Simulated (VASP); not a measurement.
# As in VASP: a series of runs

Runs on As. Level: PBE. Tasks: single point.

Everything below comes from runs of VASP 6.6.1. Logs are shortened: lines on timing, memory, paths and dates and some standing lists are left out, and cuts for length are marked.

## 1. The cell of the first run

The cell holds a slab with vacuum, 2 atoms: a = 3.580 Å, b = 3.580 Å, c = 14.400 Å, α = 90.00°, β = 90.00°, γ = 120.00°.

## 2. Single point, PBE

Contents of INCAR:

```
SYSTEM = As
ALGO = Normal
EDIFF = 1E-7
ENCUT = 520
GGA = PE
ISIF = 2
ISMEAR = 0
LASPH = .True.
LCHARG = .False.
LREAL = .False.
LUSENCCL = .False.
LWAVE = .False.
NBANDS = 12
NELM = 80
PREC = Accurate
SIGMA = 0.01
```

Contents of KPOINTS:

```
k-points
0
Gamma
  6 6 1
  0 0 0
```

Contents of POSCAR:

```
As
1.0
    3.5795420868      0.0000000000      0.0000000000
   -1.7897710434      3.0999743811      0.0000000000
    0.0000000000      0.0000000000     14.4000000000
As
2
Direct
    0.3333333333      0.6666666667      0.5483798580
    0.6666666667      0.3333333333      0.4516201420
```

Potentials or basis: VASP PAW PBE potentials, release 64 (As).

Started as:

```console
cat potpaw_PBE.64/As/POTCAR > POTCAR
mpirun -np 1 vasp_std > vasp.out
```

OUTCAR:

```text
SYSTEM = As
   EDIFF = 1E-7
   ENCUT = 520
   GGA = PE
   ISIF = 2
   ISMEAR = 0
   LASPH = .True.
   LREAL = .False.
   NELM = 80
   PREC = Accurate

 ion  position               nearest neighbor table
   1  0.333  0.667  0.548-   2 2.49   2 2.49   2 2.49
   2  0.667  0.333  0.452-   1 2.49   1 2.49   1 2.49

  LATTYP: Found a hexagonal cell.
 ALAT       =     3.5795420868
 C/A-ratio  =     4.0228609277

  Lattice vectors:

 A1 = (   3.5795420868,   0.0000000000,   0.0000000000)
 A2 = (  -1.7897710434,   3.0999743811,   0.0000000000)
 A3 = (   0.0000000000,   0.0000000000,  14.4000000000)

Analysis of symmetry for initial positions (statically):
=====================================================================
 Subroutine PRICEL returns:
 Original cell was already a primitive cell.

 Routine SETGRP: Setting up the symmetry group for a
 hexagonal supercell.

 Subroutine GETGRP returns: Found 12 space group operations
 (whereof 12 operations were pure point group operations)
 out of a pool of 24 trial point group operations.

The static configuration has the point symmetry D_3d.

Analysis of symmetry for dynamics (positions and initial velocities):
=====================================================================
 Subroutine PRICEL returns:
 Original cell was already a primitive cell.

 Routine SETGRP: Setting up the symmetry group for a
 hexagonal supercell.

 Subroutine GETGRP returns: Found 12 space group operations
 (whereof 12 operations were pure point group operations)
 out of a pool of 24 trial point group operations.

The dynamic configuration has the point symmetry D_3d.

 Subroutine INISYM returns: Found 12 space group operations
 (whereof 12 operations are pure point group operations),
 and found     1 'primitive' translations

----------------------------------------------------------------------------------------

                                     Primitive cell

  volume of cell :     159.7894

  direct lattice vectors                    reciprocal lattice vectors
     3.579542087  0.000000000  0.000000000     0.279365342  0.161291656 -0.000000000
    -1.789771043  3.099974381  0.000000000     0.000000000  0.322583311  0.000000000
     0.000000000  0.000000000 14.400000000     0.000000000 -0.000000000  0.069444444

  length of vectors
     3.579542087  3.579542087 14.400000000     0.322583311  0.322583311  0.069444444

  position of ions in fractional coordinates (direct lattice)
     0.333333333  0.666666667  0.548379858
     0.666666667  0.333333333  0.451620142

  ion indices of the primitive-cell ions
   primitive index   ion index
                 1           1
                 2           2

----------------------------------------------------------------------------------------

 KPOINTS: k-points

Automatic generation of k-mesh.
 Grid dimensions read from file:
 generate k-points for:    6    6    1

 Generating k-lattice:

  Cartesian coordinates                     Fractional coordinates (reciprocal lattice)
     0.046560890  0.026881943 -0.000000000     0.166666667  0.000000000  0.000000000
     0.000000000  0.053763885  0.000000000     0.000000000  0.166666667  0.000000000
     0.000000000 -0.000000000  0.069444444     0.000000000  0.000000000  1.000000000

  Length of vectors
     0.053763885  0.053763885  0.069444444

  Shift w.r.t. Gamma in fractional coordinates (k-lattice)
     0.000000000  0.000000000  0.000000000

 Subroutine IBZKPT returns following result:
 ===========================================

 Found      7 irreducible k-points:

 Following reciprocal coordinates:
            Coordinates               Weight
  0.000000  0.000000  0.000000      1.000000
  0.166667  0.000000  0.000000      6.000000
  0.333333  0.000000  0.000000      6.000000
  0.500000  0.000000  0.000000      3.000000
  0.166667  0.166667  0.000000      6.000000
  0.333333  0.166667  0.000000     12.000000
  0.333333  0.333333  0.000000      2.000000
   k-points           NKPTS =      7   k-points in BZ     NKDIM =      7   number of bands    NBANDS=     12
   number of dos      NEDOS =    301   number of ions     NIONS =      2
   total plane-waves  NPLWV =  84672
   dimension x,y,z NGX =    28 NGY =   28 NGZ =  108
   dimension x,y,z NGXF=    56 NGYF=   56 NGZF=  216
   ions per type =               2
   NGX,Y,Z   is equivalent  to a cutoff of  13.00, 13.00, 12.47 a.u.
   NGXF,Y,Z  is equivalent  to a cutoff of  26.01, 26.01, 24.94 a.u.
 SYSTEM =  As
   PREC   = accura    normal or accurate (medium, high low for compatibility)
   ISTART =      0    job   : 0-new  1-cont  2-samecut
   ICHARG =      2    charge: 1-file 2-atom 10-const
   ISPIN  =      1    spin polarized calculation?
   LNONCOLLINEAR =      F non collinear calculations
   LSORBIT =      F    spin-orbit coupling
   LASPH  =      T    aspherical Exc in radial PAW
   ENCUT  =  520.0 eV  38.22 Ry    6.18 a.u.   6.66  6.66 26.77*2*pi/ulx,y,z
   NELM   =     80;   NELMIN=  2; NELMDL= -5     # of ELM steps
   EDIFF  = 0.1E-06   stopping-criterion for ELM
   LREAL  =      F    real-space projection
   EDIFFG = 0.1E-05   stopping-criterion for IOM
   NSW    =      0    number of steps for IOM
   IBRION =     -1    ionic relax: 0-MD 1-quasi-New 2-CG
   NFREE  =      0    steps in history (QN), initial steepest desc. (CG)
   ISIF   =      2    stress and relaxation
   ISYM   =      2    0-nonsym 1-usesym 2-fastsym
   POTIM  = 0.5000    time-step for ionic-motion
   TEBEG  =    0.0;   TEEND  =   0.0 temperature during run
   PSTRESS=    0.0 pullay stress
   NELECT =      10.0000    total number of electrons
   NUPDOWN=      -1.0000    fix difference up-down
   EMIN   =  10.00;   EMAX   =-10.00  energy-range for DOS
   EFERMI =   0.00;   METHOD = LEGACY
   ISMEAR =     0;   SIGMA  =   0.01  broadening in eV -4-tet -1-fermi 0-gaus
   EFERMI_NEDOS =   21; number of points for ismear=-14 and -15
   IALGO  =     38    algorithm
   IMIX   =      4    mixing-type and parameters
     AMIX     =   0.40;   BMIX     =  1.00
     AMIX_MAG =   1.60;   BMIX_MAG =  1.00
  volume/ion in A,a.u.               =      79.89       539.16
  Fermi-wavevector in a.u.,A,eV,Ry     =   0.649968  1.228262  5.747900  0.422459
  Thomas-Fermi vector in A             =   1.719095
   LORBIT       =      0    0 simple, 1 ext, 2 COOP (PROOUT), +10 PAW based schemes
   GGA     = PE    functional components
   LHFCALC =     F    Hartree Fock is set to
   AEXX    =    0.0000 exact exchange contribution
   IVDW    =     0    specifies the selected vdW correction
   LEPSILON=     F    determine dielectric tensor
   LRPA    =     F    only Hartree local field effects (RPA)
 non-spin polarized calculation
 Gauss-broadening in eV      SIGMA  =   0.01
  energy-cutoff  :      520.00
  volume of cell :      159.79
 maximum number of plane-waves:      4325
 NGX is ok and might be reduce to    28
   NGX = 13   NGY = 13   NGZ = 53

 number of electron      10.0000000 magnetization

 Free energy of the ion-electron system (eV)
  ---------------------------------------------------
  ext. energy  EPLUGINS =         0.00000000
  ---------------------------------------------------
  free energy    TOTEN  =        -9.30497204 eV

  energy without entropy =       -9.30497204  energy(sigma->0) =       -9.30497204

 E-fermi :  -2.5493     XC(G=0):  -3.6265

 val. band max:       -2.6663160887   @ k =   0.0000   0.0000   0.0000
 cond. band min:      -1.0850851219   @ k =   0.3333   0.0000   0.0000
 fundamental gap:      1.5812309668
 Fermi energy:        -2.5492625423

 k-point     1 :       0.0000    0.0000    0.0000
  band No.  band energies     occupation
      1     -16.2935      2.00000
      2      -9.8921      2.00000
      3      -3.2992      2.00000
      4      -2.6663      2.00000
      5      -2.6663      2.00000
      6      -0.6524      0.00000
      7       0.8587      0.00000
      8       0.8587      0.00000
      9       2.2552      0.00000
     10       2.2558      0.00000
     11       4.0929      0.00000
     12       5.2081      0.00000

 k-point     2 :       0.1667    0.0000    0.0000
  band No.  band energies     occupation
      1     -15.9199      2.00000
      2      -9.8723      2.00000
      3      -4.9324      2.00000
      4      -3.3488      2.00000
      5      -3.1461      2.00000
      6      -0.4013      0.00000
      7       1.4635      0.00000
      8       1.4982      0.00000
      9       2.6424      0.00000
     10       2.8129      0.00000
     11       4.3732      0.00000
     12       5.5112      0.00000

 k-point     3 :       0.3333    0.0000    0.0000
  band No.  band energies     occupation
      1     -14.8609      2.00000
      2     -10.6013      2.00000
      3      -6.3866      2.00000
      4      -4.2464      2.00000
      5      -3.4653      2.00000
      6      -1.0851      0.00000
      7       1.1577      0.00000
      8       1.8967      0.00000
      9       3.7242      0.00000
     10       3.7694      0.00000
     11       4.7144      0.00000
     12       6.2205      0.00000

 k-point     4 :       0.5000    0.0000    0.0000
  band No.  band energies     occupation
      1     -13.8036      2.00000
      2     -11.8415      2.00000
      3      -6.1472      2.00000
      4      -4.5893      2.00000
      5      -4.3002      2.00000
      6      -0.7171      0.00000
      7       0.4332      0.00000
      8       1.8758      0.00000
      9       3.5594      0.00000
     10       5.6323      0.00000
     11       5.7877      0.00000
     12       6.0687      0.00000

 k-point     5 :       0.1667    0.1667    0.0000
  band No.  band energies     occupation
      1     -15.1966      2.00000
      2     -10.2120      2.00000
      3      -5.9731      2.00000
      4      -4.9770      2.00000
      5      -3.1134      2.00000
      6       0.1059      0.00000
      7       0.8335      0.00000
      8       2.0963      0.00000
      9       3.4406      0.00000
     10       3.4705      0.00000
     11       4.4302      0.00000
     12       5.8336      0.00000

 k-point     6 :       0.3333    0.1667    0.0000
  band No.  band energies     occupation
      1     -13.9261      2.00000
      2     -11.5152      2.00000
      3      -6.3899      2.00000
      4      -5.4707      2.00000
      5      -3.9102      2.00000
      6      -0.0082      0.00000
      7       0.8492      0.00000
      8       1.6887      0.00000
      9       4.2669      0.00000
     10       5.0201      0.00000
     11       5.4410      0.00000
     12       6.5489      0.00000

 k-point     7 :       0.3333    0.3333    0.0000
  band No.  band energies     occupation
      1     -12.6703      2.00000
      2     -12.6703      2.00000
      3      -7.1423      2.00000
      4      -4.7090      2.00000
      5      -4.7090      2.00000
      6      -0.7232      0.00000
      7       1.9058      0.00000
      8       1.9058      0.00000
      9       5.3888      0.00000
     10       6.2912      0.00000
     11       6.2912      0.00000
     12       7.0628      0.00000

------------------------ aborting loop because EDIFF is reached ----------------------------------------

  FORCE on cell =-STRESS in cart. coord.  units (eV):
  Direction    XX          YY          ZZ          XY          YZ          ZX
  --------------------------------------------------------------------------------------
  -------------------------------------------------------------------------------------
  Total        0.5128359      0.5128359      0.1611344      0.0000000      0.0000000     -0.0000000
  in kB        5.1421044      5.1421044      1.6156631      0.0000000      0.0000000     -0.0000000
  external PRESSURE =       3.9666240 kB  Pullay stress =       0.0000000 kB

 VOLUME and BASIS-vectors are now :
 -----------------------------------------------------------------------------
  energy-cutoff  :      520.00
  volume of cell :      159.79
      direct lattice vectors                 reciprocal lattice vectors
     3.579542087  0.000000000  0.000000000     0.279365342  0.161291656 -0.000000000
    -1.789771043  3.099974381  0.000000000     0.000000000  0.322583311  0.000000000
     0.000000000  0.000000000 14.400000000     0.000000000 -0.000000000  0.069444444

 POSITION                                       TOTAL-FORCE (eV/Angst)
 -----------------------------------------------------------------------------------
     -0.00000      2.06665      7.89667        -0.000000      0.000000      0.116224
      1.78977      1.03332      6.50333         0.000000     -0.000000     -0.116224
 -----------------------------------------------------------------------------------
    total drift:                                0.000000     -0.000000      0.000000

  FREE ENERGIE OF THE ION-ELECTRON SYSTEM (eV)
  ---------------------------------------------------
  free  energy   TOTEN  =        -9.3049720419 eV

  energy  without entropy=       -9.3049720419  energy(sigma->0) =       -9.30497204
```

Run time: 18 s. Hardware: 1 × NVIDIA H100 80GB with 1 thread of Intel Xeon Platinum 8481C at 2.70GHz (Sapphire Rapids), shared host; peak memory 1.2 GiB.

Results:

* Free energy: -9.3050 eV
* Largest force: 0.116 eV/Å
* Band gap on the k mesh: 1.58 eV (least direct gap 2.01 eV)

Forces on the atoms (eV/Å):
```
As   0.000  0.000  0.116
As   0.000  0.000 -0.116
```

Levels at points of the mesh, in eV from the valence-band top:
```tsv
k point	band 2	band 3	band 4	band 5	band 6	band 7	band 8	band 9
(0.00, 0.00, 0.00)	-7.23	-0.63	0.00	0.00	2.01	3.53	3.53	4.92
(0.50, 0.00, 0.00)	-9.18	-3.48	-1.92	-1.63	1.95	3.10	4.54	6.23
```

## 3. Single point, PBE

Contents of INCAR:

```
PREC = Accurate
ENCUT = 520
EDIFF = 1E-7
ISMEAR = 0
SIGMA = 0.01
LREAL = False
LASPH = True
NELM = 80
ALGO = Normal
ISIF = 2
LWAVE = False
LCHARG = False
GGA = PE
NBANDS = 24
LUSENCCL = False
```

Contents of KPOINTS:

```
regular mesh
0
Gamma
  9 9 1
```

Contents of POSCAR:

```
As
1.0
    3.5788830168      0.0000000000      0.0000000000
   -1.7894415084      3.0994036097      0.0000000000
    0.0000000000      0.0000000000     24.8000000000
As
6
Direct
    0.3333333333      0.6666666667      0.3179858528
    0.6666666667      0.3333333333      0.2617894704
    0.6666666667      0.3333333333      0.5280967143
    0.3333333333      0.6666666667      0.4719032857
    0.3333333333      0.6666666667      0.7382105296
    0.6666666667      0.3333333333      0.6820141472
```

Potentials or basis: VASP PAW PBE potentials, release 64 (As).

Started as:

```console
cat potpaw_PBE.64/As/POTCAR > POTCAR
mpirun -np 1 vasp_std > vasp.out
```

It took 49 s on 1 × NVIDIA H100 80GB with 1 thread of Intel Xeon Platinum 8481C at 2.70GHz (Sapphire Rapids), shared host; peak memory 1.3 GiB.

It converged, with:

| Quantity | Value |
| --- | --- |
| Free energy | -27.9158 eV |
| Largest force | 0.179 eV/Å |
| Band gap on the k mesh | 0.94 eV (least direct gap 1.48 eV) |

Forces on the atoms (eV/Å):
```
As   0.000  0.000  0.059
As   0.000  0.000 -0.179
As   0.000  0.000  0.095
As   0.000  0.000 -0.095
As   0.000  0.000  0.179
As   0.000  0.000 -0.059
```

Levels at points of the mesh, in eV from the valence-band top:
```
           k point  band 13  band 14  band 15  band 16  band 17  band 18
(0.00, 0.00, 0.00)    -0.26    -0.26    -0.09     1.56     1.89     2.09
```
